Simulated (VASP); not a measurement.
Calculation: PBE GGA, VASP's PBE PAW potentials (set 64) (plane waves; VASP).

Input for VASP

**KPOINTS**
```
Automatic mesh
0
Gamma
10 10 10
0 0 0
```

**INCAR**
```
ALGO=Normal
EDIFF=1E-7
EDIFFG=-0.01
ENCUT=600
GGA=PE
IBRION=2
ISIF=2
ISMEAR=0
LASPH=.True.
LCHARG=.False.
LREAL=.False.
LWAVE=.False.
NELM=100
NSW=30
PREC=Accurate
SIGMA=0.05
SYSTEM=NaF
```

File POSCAR:
```
NaF
1
    0.0000000000     2.3460490615     2.4164305333
    2.3460490615     0.0000000000     2.4164305333
    2.3460490615     2.3460490615     0.0000000000
Na F
1 1
Direct
  0.0000000000   0.0000000000   0.0000000000
  0.5000000000   0.5000000000   0.5000000000
```

POTCAR, in this order: Na_pv F (PBE.64 set). Program: vasp_std.

The run wrote:

File OSZICAR:
```
       N       E                     dE             d eps       ncg     rms          rms(c)
DAV:   1     0.118410591582E+03    0.11841E+03   -0.87999E+03  2273   0.166E+03
DAV:   2    -0.251395559028E+01   -0.12092E+03   -0.11289E+03  2406   0.383E+02
DAV:   3    -0.940118790781E+01   -0.68872E+01   -0.68662E+01  2571   0.925E+01
DAV:   4    -0.947654193397E+01   -0.75354E-01   -0.75340E-01  2469   0.104E+01
DAV:   5    -0.947738975534E+01   -0.84782E-03   -0.84781E-03  2550   0.113E+00    0.543E+00
DAV:   6    -0.857771726364E+01    0.89967E+00   -0.39940E+00  2686   0.184E+01    0.191E+00
DAV:   7    -0.856475259143E+01    0.12965E-01   -0.32537E-02  2277   0.266E+00    0.106E+00
DAV:   8    -0.856592728788E+01   -0.11747E-02   -0.32155E-02  2253   0.479E+00    0.130E-01
DAV:   9    -0.856693366502E+01   -0.10064E-02   -0.45505E-03  2550   0.720E-01    0.102E-01
DAV:  10    -0.856682340646E+01    0.11026E-03   -0.64763E-04  2352   0.315E-01    0.830E-03
DAV:  11    -0.856682177229E+01    0.16342E-05   -0.18892E-05  2541   0.108E-01    0.365E-03
DAV:  12    -0.856682201127E+01   -0.23897E-06   -0.15847E-06  2397   0.292E-02    0.134E-03
DAV:  13    -0.856682159169E+01    0.41958E-06   -0.33153E-07  2325   0.706E-03    0.394E-04
DAV:  14    -0.856682159771E+01   -0.60163E-08   -0.15206E-08  1368   0.263E-03
   1 F= -.85668216E+01 E0= -.85668216E+01  d E =-.856682E+01
```

OUTCAR:
```
------------------------ aborting loop because EDIFF is reached ----------------------------------------
  FORCE on cell =-STRESS in cart. coord.  units (eV):
  Direction    XX          YY          ZZ          XY          YZ          ZX
  --------------------------------------------------------------------------------------
  Total       -0.0975979     -0.0975979     -0.3778765      0.0000000      0.0000000     -0.0000000
  in kB       -5.8785789     -5.8785789    -22.7605068      0.0000000      0.0000000     -0.0000000
  external PRESSURE =     -11.5058882 kB  Pullay stress =       0.0000000 kB
  volume of cell :       26.60
      direct lattice vectors                 reciprocal lattice vectors
     0.000000000  2.346049062  2.416430533    -0.213124273  0.213124273  0.206916770
     2.346049062  0.000000000  2.416430533     0.213124273 -0.213124273  0.206916770
     2.346049062  2.346049062  0.000000000     0.213124273  0.213124273 -0.206916770
  FREE ENERGIE OF THE ION-ELECTRON SYSTEM (eV)
  ---------------------------------------------------
  free  energy   TOTEN  =        -8.5668215977 eV

  energy  without entropy=       -8.5668215977  energy(sigma->0) =       -8.56682160

 reached required accuracy - stopping structural energy minimisation
```
(Selected blocks of OUTCAR.)

The compound is NaF in the rock salt structure. This cell was strained or had an atom moved on purpose.
